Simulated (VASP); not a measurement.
All values below come from LDA (Ceperley-Alder, Perdew-Zunger), VASP's LDA PAW potentials (set 64) (plane waves; VASP 6.6.1).

VASP ran on this input.

**INCAR**
```
SYSTEM = Rb
PREC = Accurate; ENCUT = 500; LREAL = .False.
LASPH = .True.
EDIFF = 1E-6; NELM = 100; ALGO = Normal
LMAXMIX = 4
ISMEAR = 1; SIGMA = 0.1
IBRION = 2; NSW = 40; ISIF = 3
EDIFFG = -0.02; PSTRESS = 100
LWAVE = .False.; LCHARG = .False.
```

### POSCAR
```
Rb
1
   -2.0756623785     2.0756623785     2.0756623785
    2.0756623785    -2.0756623785     2.0756623785
    2.0756623785     2.0756623785    -2.0756623785
Rb
1
Direct
  0.0000000000   0.0000000000   0.0000000000
```

File KPOINTS:
```
Automatic mesh
0
Gamma
12 12 12
0 0 0
```

POTCAR, in this order: Rb_sv (LDA.64 set). Program: vasp_std.

Output of the run:

File OUTCAR:
```
 ion  position               nearest neighbor table
   1  0.000  0.000  0.000-
  LATTYP: Found a body centered cubic cell.
 ALAT       =     4.1513247570
 Subroutine PRICEL returns:
 Original cell was already a primitive cell.
 Subroutine GETGRP returns: Found 48 space group operations
The static configuration has the point symmetry O_h .
The dynamic configuration has the point symmetry O_h .
 Subroutine INISYM returns: Found 48 space group operations
 Subroutine IBZKPT returns following result:
 Found     72 irreducible k-points:

 Following reciprocal coordinates:
            Coordinates               Weight
  0.000000  0.000000  0.000000      1.000000
  0.083333  0.000000  0.000000     12.000000
  0.166667  0.000000  0.000000     12.000000
  0.250000  0.000000  0.000000     12.000000
  0.333333  0.000000  0.000000     12.000000
  0.416667  0.000000  0.000000     12.000000
  0.500000  0.000000  0.000000      6.000000
  0.083333  0.083333  0.000000     24.000000
  0.166667  0.083333  0.000000     48.000000
  0.250000  0.083333  0.000000     48.000000
  0.333333  0.083333  0.000000     48.000000
  0.416667  0.083333  0.000000     48.000000
  0.166667  0.166667  0.000000     24.000000
  0.250000  0.166667  0.000000     48.000000
  0.333333  0.166667  0.000000     48.000000
  0.416667  0.166667  0.000000     24.000000
  0.250000  0.250000  0.000000     24.000000
  0.333333  0.250000  0.000000     48.000000
  0.333333  0.333333  0.000000      8.000000
  0.083333  0.083333  0.083333      8.000000
  0.166667  0.083333  0.083333     24.000000
  0.250000  0.083333  0.083333     24.000000
  0.333333  0.083333  0.083333     24.000000
  0.416667  0.083333  0.083333     12.000000
 -0.083333  0.083333  0.083333      6.000000
...
```

File OSZICAR:
```
       N       E                     dE             d eps       ncg     rms          rms(c)
DAV:   1     0.314320632017E+02    0.31432E+02   -0.42078E+03  1160   0.918E+02
DAV:   2     0.472128892242E+00   -0.30960E+02   -0.30487E+02  1400   0.140E+02
DAV:   3    -0.309639912943E+00   -0.78177E+00   -0.77423E+00  1712   0.246E+01
DAV:   4    -0.319853043325E+00   -0.10213E-01   -0.10204E-01  1696   0.179E+00
DAV:   5    -0.319884841679E+00   -0.31798E-04   -0.31798E-04  1656   0.929E-02    0.341E+00
DAV:   6    -0.302819652051E+00    0.17065E-01   -0.29632E-02  1288   0.119E+00    0.218E+00
DAV:   7    -0.300671566725E+00    0.21481E-02   -0.35999E-02  1640   0.131E+00    0.397E-01
DAV:   8    -0.300412338859E+00    0.25923E-03   -0.31174E-03  1392   0.471E-01    0.494E-02
DAV:   9    -0.300402319490E+00    0.10019E-04   -0.10792E-04  1600   0.826E-02    0.220E-02
DAV:  10    -0.300402172947E+00    0.14654E-06   -0.43310E-06  1552   0.172E-02
   1 F= 0.19322422E+01 E0= 0.19319950E+01  d E =0.193224E+01
```

### OUTCAR
```
------------------------ aborting loop because EDIFF is reached ----------------------------------------
  FORCE on cell =-STRESS in cart. coord.  units (eV):
  Direction    XX          YY          ZZ          XY          YZ          ZX
  --------------------------------------------------------------------------------------
  Total        2.2350490      2.2350490      2.2350490     -0.0000000      0.0000000     -0.0000000
  in kB      100.1077027    100.1077027    100.1077027     -0.0000000      0.0000000     -0.0000000
  external PRESSURE =       0.1077027 kB  Pullay stress =     100.0000000 kB
  volume of cell :       35.77
      direct lattice vectors                 reciprocal lattice vectors
    -2.075662379  2.075662379  2.075662379     0.000000000  0.240886960  0.240886960
     2.075662379 -2.075662379  2.075662379     0.240886960  0.000000000  0.240886960
     2.075662379  2.075662379 -2.075662379     0.240886960  0.240886960  0.000000000
 POSITION                                       TOTAL-FORCE (eV/Angst)
 -----------------------------------------------------------------------------------
      0.00000      0.00000      0.00000         0.000000      0.000000      0.000000
 -----------------------------------------------------------------------------------
    total drift:                               -0.000000      0.000000      0.000000
  FREE ENERGIE OF THE ION-ELECTRON SYSTEM (eV)
  ---------------------------------------------------
  free  energy   TOTEN  =        -0.3004021729 eV

  energy  without entropy=       -0.3011438211  energy(sigma->0) =       -0.30064939
  enthalpy is  TOTEN    =         1.9322421915 eV   P V=        2.2326443645

 reached required accuracy - stopping structural energy minimisation
```
(Selected blocks of OUTCAR.)

The compound is Rb in the bcc structure. It was relaxed first under an external pressure of 10 GPa.
